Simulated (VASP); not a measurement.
Set up this calculation in VASP 6.6.1, as the native input.

```yaml
Task: single point
Functional: PBE
Dispersion: D3(BJ)
Potentials_or_basis: VASP PAW PBE potentials, release 64 (Mo_sv, S, Te)
Cutoff: 520 eV
k_mesh: 9 × 9 × 1
Occupations: gaussian, width 0.02 eV
Spin: no spin polarisation
Dipole_correction: yes
Further_INCAR_settings: ALGO = Normal; EDIFF = 1e-06; NBANDS = 20
```

The structure of TeMoS lies in POSCAR:

```
TeMoS
1.0
    3.3271967821      0.0000000000      0.0000000000
   -1.6635983910      2.8814369367      0.0000000000
    0.0000000000      0.0000000000     32.0000000000
Mo S Te
1 1 1
Direct
    0.0000000000      0.0000000000      0.5044990056
    0.3333333333      0.6666666667      0.5507131711
    0.3333333333      0.6666666667      0.4447878233
```

The cell was built by a generator and needn't be a form met in nature.

One way to write it, as run:

INCAR

```
  ALGO = Normal
  DIPOL = 0.5 0.5 0.500
  EDIFF = 1E-6
  ENCUT = 520
  GGA = PE
  IDIPOL = 3
  ISIF = 2
  ISMEAR = 0
  IVDW = 12
  LASPH = True
  LCHARG = True
  LDIPOL = True
  LELF = True
  LREAL = False
  LVACPOTAV = True
  LVHAR = True
  LWAVE = False
  NBANDS = 20
  NELM = 100
  PREC = Accurate
  SIGMA = 0.02
```

KPOINTS

```
k-points
0
Gamma
  9 9 1
```

Potentials or basis: VASP PAW PBE potentials, release 64 (Mo_sv, S, Te).

The run is started by

```sh
$ cat potpaw_PBE.64/Mo_sv/POTCAR potpaw_PBE.64/S/POTCAR potpaw_PBE.64/Te/POTCAR > POTCAR
$ mpirun -np 1 vasp_std > vasp.out
```

It gave:

```yaml
Largest_force: 0.018 eV/Å
Band_gap_on_the_k_mesh: 1.20 eV, indirect (least direct gap 1.51 eV)
Dispersion_energy_per_atom: -0.361 eV
Ionisation_potential_of_the_upper_face: 5.89 eV
```

Caveat: spin-orbit coupling is left out, which moves the levels of the heavy elements.

It took 94 s on 1 thread of Intel(R) Xeon(R) 6975P-C (Granite Rapids), with other jobs on the host, peak memory 0.49 GiB.
